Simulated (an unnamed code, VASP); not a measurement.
# TaS2 (1T-TaS2 bilayer, AA) in two plane-wave programs, part 2 of 2

One calculation is typed for both programs; each brings its own data sets. How far apart do they land? The structure shown is the end of the unnamed-code relaxation below.

VASP 6.6.1 and the unnamed code.

So far: Starting point; the unnamed code: relaxation, PBEsol with D3(BJ).

## (3) VASP: single point, PBEsol with D3(BJ)

Level of this step: PBEsol with D3(BJ), zero-moment start; plane waves and PAW (S, Ta_pv) (VASP).

The same cell, functional, mesh and smearing now go to VASP, with its own data sets.

Lines of VASP's logs that name or quote its potential files are left out.

File INCAR:

```
SYSTEM = TaS2
PREC = Accurate
ENCUT = 400
EDIFF = 1E-06
NELM = 200
ISMEAR = -1
SIGMA = 0.05
LREAL = .FALSE.
ALGO = Normal
GGA = PS
IVDW = 12
NBANDS = 32
ISPIN = 2
MAGMOM = -0 0 0 -0 -0 -0
LASPH = .TRUE.
LMAXMIX = 4
LORBIT = 11
LWAVE = .FALSE.
LCHARG = .FALSE.
ISIF = 2
LDIPOL = .TRUE.
IDIPOL = 3
DIPOL = 0.5 0.5 0.5
LVHAR = .TRUE.
GGA_COMPAT = .FALSE.
NELMDL = -8
KPAR = 2
```

File POSCAR:

```
TaS2
1.0
    3.2878812659      0.0000000000      0.0000000000
   -1.6439406330      2.8473887009      0.0000000000
    0.0000000000      0.0000000000     50.9759204895
S Ta
4 2
Direct
    0.6666666667      0.3333333333      0.4146835901
    0.3333333333      0.6666666667      0.4753528876
    0.6666666667      0.3333333333      0.5246471124
    0.3333333333      0.6666666667      0.5853164099
    0.0000000000      0.0000000000      0.4451233441
    0.0000000000      0.0000000000      0.5548766559
```

File KPOINTS:

```
Automatic mesh
0
Gamma
12 12 1
0 0 0
```

Potentials, in the order of the species: S and Ta_pv (PBE family, release 64).

Command:

```sh
> mpirun -np 2 vasp_std
```

Numbers of over 12 decimals in the logs are rounded to 6 here.

Output:

```text
[banner, memory and clock lines left out]
running    2 mpi-ranks, on    1 nodes
 distrk:  each k-point on    1 cores,    2 groups
 distr:  one band on    1 cores,    1 groups

 POSCAR found type information on POSCAR S Ta
 POSCAR found :  2 types and       6 ions
|                                                                             |
|               ----> ADVICE to this user running VASP <----                  |
|                                                                             |
|     You enforced a specific xc type in the INCAR file but a different       |
|     [... a line on the potential file left out ...]
|     I HOPE YOU KNOW WHAT YOU ARE DOING!                                     |
|                                                                             |

 LDA part: xc-table for (Slater+PW92), standard interpolation
|                                                                             |
|           W    W    AA    RRRRR   N    N  II  N    N   GGGG   !!!           |
|           W    W   A  A   R    R  NN   N  II  NN   N  G    G  !!!           |
|           W    W  A    A  R    R  N N  N  II  N N  N  G       !!!           |
|           W WW W  AAAAAA  RRRRR   N  N N  II  N  N N  G  GGG   !            |
|           WW  WW  A    A  R   R   N   NN  II  N   NN  G    G                |
|           W    W  A    A  R    R  N    N  II  N    N   GGGG   !!!           |
|                                                                             |
|     One of the lattice vectors is very long (>50 A), but AMIN is rather     |
|     large. This can spoil convergence since charge sloshing might occur     |
|     along the long lattice vector. If problems with convergence are         |
|     observed, try to decrease AMIN to a smaller value (e.g. 0.01).          |
|     Note: This warning only applies if the self-consistency cycle is        |
|     used.                                                                   |
|                                                                             |

 POSCAR, INCAR and KPOINTS ok, starting setup
 FFT: planning ... GRIDC
 FFT: planning ... GRID_SOFT
 FFT: planning ... GRID
 WAVECAR not read
 entering main loop
       N       E                     dE             d eps       ncg     rms          rms(c)
DAV:   1     0.305890225621E+03    0.30589E+03   -0.18022E+04  3040   0.881E+02
DAV:   2    -0.130042496918E+02   -0.31889E+03   -0.30844E+03  3480   0.213E+02
DAV:   3    -0.507801325631E+02   -0.37776E+02   -0.37328E+02  3104   0.723E+01
DAV:   4    -0.518199851811E+02   -0.10399E+01   -0.10334E+01  3264   0.139E+01
DAV:   5    -0.518471143634E+02   -0.27129E-01   -0.27091E-01  3312   0.221E+00
DAV:   6    -0.518480075525E+02   -0.89319E-03   -0.89283E-03  3240   0.408E-01
DAV:   7    -0.518480527712E+02   -0.45219E-04   -0.45215E-04  3400   0.868E-02
DAV:   8    -0.518480549664E+02   -0.21952E-05   -0.21953E-05  2984   0.179E-02    0.300E+01
DAV:   9    -0.493525860752E+02    0.24955E+01   -0.71942E+00  2800   0.154E+01    0.156E+01
DAV:  10    -0.491243816763E+02    0.22820E+00   -0.21806E+00  2976   0.671E+00    0.384E+00
DAV:  11    -0.490545463858E+02    0.69835E-01   -0.30866E-01  2984   0.328E+00    0.148E+00
DAV:  12    -0.490511064203E+02    0.34400E-02   -0.37737E-02  3224   0.922E-01    0.890E-01
DAV:  13    -0.490478120997E+02    0.32943E-02   -0.22493E-02  3048   0.828E-01    0.214E-01
DAV:  14    -0.490473986707E+02    0.41343E-03   -0.27087E-03  3008   0.301E-01    0.848E-02
[...]
DAV:  22    -0.490477199130E+02   -0.50124E-04   -0.14877E-06  2400   0.298E-03    0.286E-03
DAV:  23    -0.490477291428E+02   -0.92298E-05   -0.33039E-07  2248   0.152E-03    0.254E-03
DAV:  24    -0.490477389978E+02   -0.98551E-05   -0.10653E-07  2064   0.102E-03    0.137E-03
DAV:  25    -0.490477528799E+02   -0.13882E-04   -0.29866E-07  2000   0.135E-03    0.615E-04
DAV:  26    -0.490477558708E+02   -0.29910E-05   -0.40719E-08  2072   0.630E-04    0.556E-04
DAV:  27    -0.490477608188E+02   -0.49480E-05   -0.14915E-07  1952   0.786E-04    0.261E-04
DAV:  28    -0.490477623904E+02   -0.15716E-05   -0.43691E-08  2048   0.442E-04    0.128E-04
DAV:  29    -0.490477629458E+02   -0.55539E-06   -0.16780E-08  1936   0.247E-04
   1 F= -.50968884E+02 E0= -.50957219E+02  d E =-.233311E-01  mag=     0.0000
```

From OUTCAR (step 3):

```text
ion  position               nearest neighbor table
   1  0.667  0.333  0.415-   5 2.45   5 2.45   5 2.45
   2  0.333  0.667  0.475-   5 2.44   5 2.44   5 2.44
   3  0.667  0.333  0.525-   6 2.44   6 2.44   6 2.44
   4  0.333  0.667  0.585-   6 2.45   6 2.45   6 2.45
   5  0.000  0.000  0.445-   2 2.44   2 2.44   2 2.44   1 2.45   1 2.45   1 2.45
   6  0.000  0.000  0.555-   3 2.44   3 2.44   3 2.44   4 2.45   4 2.45   4 2.45

  LATTYP: Found a hexagonal cell.
 ALAT       =     3.2878812659
 C/A-ratio  =    15.5041853300

 Subroutine GETGRP returns: Found 12 space group operations
 (whereof 12 operations were pure point group operations)

The static configuration has the point symmetry D_3d.

 Found     19 irreducible k-points:

   k-points           NKPTS =     19   k-points in BZ     NKDIM =     19   number of bands    NBANDS=     32

   dimension x,y,z NGX =    24 NGY =   24 NGZ =  336
   dimension x,y,z NGXF=    48 NGYF=   48 NGZF=  672

   ENCUT  =  400.0 eV  29.40 Ry    5.42 a.u.   5.36  5.36 83.13*2*pi/ulx,y,z

   NELECT =      46.0000    total number of electrons

 k-points in reciprocal lattice and weights: Automatic mesh
   0.00000000  0.00000000  0.00000000       0.007
   0.08333333 -0.00000000  0.00000000       0.042
   0.16666667 -0.00000000  0.00000000       0.042
   0.25000000  0.00000000  0.00000000       0.042
   0.33333333 -0.00000000  0.00000000       0.042
   0.41666667  0.00000000  0.00000000       0.042
   0.50000000  0.00000000  0.00000000       0.021
   0.08333333  0.08333333  0.00000000       0.042
   0.16666667  0.08333333  0.00000000       0.083
[...]
0.33333333  0.25000000  0.00000000       0.083
   0.33333333  0.33333333  0.00000000       0.014

 dipolmoment           0.000000      0.000000     -0.000000 electrons x Angstroem

 average (electrostatic) potential at core
       1 -94.3803       2 -94.5512       3 -94.5512       4 -94.3803       5 -45.7824
       6 -45.7824

 E-fermi :  -2.6155

 spin component 1
 k-point     1 :       0.0000    0.0000    0.0000
  band No.  band energies     occupation
    ...
     18      -4.4459      1.00000
     19      -3.2097      0.99999
     20      -3.2097      0.99999
     21      -3.0364      0.99978
     22      -3.0364      0.99978
     23      -2.4993      0.08906
     24      -2.3812      0.00914
     25      -2.3812      0.00914
     26      -2.3496      0.00488
     27      -2.3496      0.00488
    ...

 k-point     2 :       0.0833   -0.0000    0.0000
  band No.  band energies     occupation
    ...
     18      -4.3509      1.00000
     19      -4.0791      1.00000
     20      -3.9171      1.00000
     21      -3.6733      1.00000
     22      -3.4995      1.00000
     23      -2.5249      0.14033
     24      -2.2914      0.00153
     25      -1.9504      0.00000
     26      -1.8981      0.00000
     27      -1.8622      0.00000
    ...

 k-point     3 :       0.1667   -0.0000    0.0000
  band No.  band energies     occupation
    ...
     19      -4.9950      1.00000
     20      -4.2387      1.00000
     21      -4.1835      1.00000
     22      -4.0527      1.00000
     23      -2.7943      0.97277
     24      -2.5689      0.28249
     25      -1.5457      0.00000
     26      -1.2877      0.00000
     27      -1.2218      0.00000
     28      -0.9053      0.00000
    ...

 k-point     4 :       0.2500    0.0000    0.0000
  band No.  band energies     occupation
    ...
     20      -4.5530      1.00000
     21      -4.4156      1.00000
     22      -4.3465      1.00000
     23      -3.2518      1.00000
     24      -3.0110      0.99963
     25      -1.1303      0.00000
     26      -0.8300      0.00000
     27      -0.7014      0.00000
     28      -0.5349      0.00000
     29       1.1048      0.00000
    ...

 k-point     5 :       0.3333   -0.0000    0.0000
  band No.  band energies     occupation
    ...
     20      -4.7973      1.00000
     21      -4.6088      1.00000
     22      -4.3582      1.00000
     23      -3.6581      1.00000
     24      -3.3582      1.00000
     25      -0.5607      0.00000
     26      -0.3924      0.00000
     27      -0.2754      0.00000
     28      -0.0549      0.00000
     29       1.6462      0.00000
    ...

 k-point     6 :       0.4167    0.0000    0.0000
  band No.  band energies     occupation
    ...
     20      -5.0121      1.00000
     21      -4.5770      1.00000
     22      -4.2768      1.00000
     23      -3.8793      1.00000
     24      -3.5560      1.00000
     25       0.0509      0.00000
     26       0.0999      0.00000
     27       0.1873      0.00000
     28       0.5314      0.00000
     29       1.7727      0.00000
    ...

 Edisp (eV)   -1.92112

  Total       0.07652     0.07652     0.13009    -0.00000     0.00000     0.00000
  in kB       0.25690     0.25690     0.43676    -0.00000     0.00000     0.00000
  external pressure =        0.32 kB  Pullay stress =        0.00 kB

  energy-cutoff  :      400.00
  volume of cell :      477.23
      direct lattice vectors                 reciprocal lattice vectors
     3.287881266  0.000000000  0.000000000     0.304147236  0.175599489  0.000000000
    -1.643940633  2.847388701  0.000000000     0.000000000  0.351198977  0.000000000
     0.000000000  0.000000000 50.975920489     0.000000000  0.000000000  0.019617105

 POSITION                                       TOTAL-FORCE (eV/Angst)
 -----------------------------------------------------------------------------------
      1.64394      0.94913     21.13888        -0.000000     -0.000000     -0.023465
     -0.00000      1.89826     24.23155        -0.000000      0.000000      0.017617
      1.64394      0.94913     26.74437         0.000000     -0.000000     -0.017617
     -0.00000      1.89826     29.83704        -0.000000      0.000000      0.023465
      0.00000      0.00000     22.69057        -0.000000     -0.000000     -0.002640
      0.00000      0.00000     28.28535        -0.000000     -0.000000      0.002640
 -----------------------------------------------------------------------------------
    total drift:                               -0.000000     -0.000000     -0.000000

  FREE ENERGIE OF THE ION-ELECTRON SYSTEM (eV)
  ---------------------------------------------------
  free  energy   TOTEN  =       -50.9688844485 eV

  energy  without entropy=      -50.9455533342  energy(sigma->0) =      -50.95721889

 vacuum level on the upper side and lower side of the slab         2.543         2.543

 total charge
# of ion       s       p       d       tot
------------------------------------------
    1        1.350   2.365   0.000   3.716
    2        1.352   2.361   0.000   3.713
    3        1.352   2.361   0.000   3.713
    4        1.350   2.365   0.000   3.716
    5        0.311   6.232   2.337   8.880
    6        0.311   6.232   2.337   8.880
--------------------------------------------------
tot          6.026  21.916   4.675  32.616

 magnetization (x)
# of ion       s       p       d       tot
------------------------------------------
    1       -0.000   0.000   0.000  -0.000
    2        0.000  -0.000   0.000  -0.000
    3        0.000  -0.000   0.000  -0.000
    4       -0.000   0.000   0.000  -0.000
    5        0.000   0.000   0.000   0.000
    6        0.000   0.000   0.000   0.000
--------------------------------------------------
tot          0.000  -0.000   0.000   0.000

[... 1 further part left out ...]
```

## (4) Comparison

Known differences besides the potentials themselves: the unnamed code cuts the interaction across the vacuum, VASP repeats the sheet with a dipole correction (LDIPOL); the data sets hold 50 valence electrons in the unnamed code (on its default PAW (the set named soft_2) files) and 46 in VASP; the cutoff is 420 eV in the unnamed code and 400 eV in VASP; the unnamed code makes its cores anew for this functional, VASP keeps those of its PBE data sets. Total energies have different zeros and are not compared.

The largest component of a force difference here is 23 meV/Å. Where the cell holds vacuum, a pressure given here is an average over it and none of the material.

## (5) What came out

```yaml
r_m_s_force_difference_single_point_pbesol_with_d3_bj: 9.8 meV/Å
```

**Reading.** The r.m.s. force difference is 9.8 meV/Å (single point, PBEsol with D3(BJ)), within the 12 meV/Å picked in this series as the mark of a large difference. The data sets hold unlike numbers of valence electrons (50 in the unnamed code and 46 in VASP), so part of the differences may come from the potentials. How closely two codes agree says nothing of how well the functional describes the real material.

[Lines on the potential files, build, host, timing and source positions are cut from VASP's logs without a mark.]

[Logs are printed without paths, hosts, clocks, repeated set-up lines and the standing remarks that a program may print on its own settings, such as how far it seeks lower states.]

[Hosts, paths, dates, database ids (printed as entryN), source tags and the programs' standing remarks are cut or masked in the printed files.]

[VASP runs that did not converge can be left out without a line of their own.]
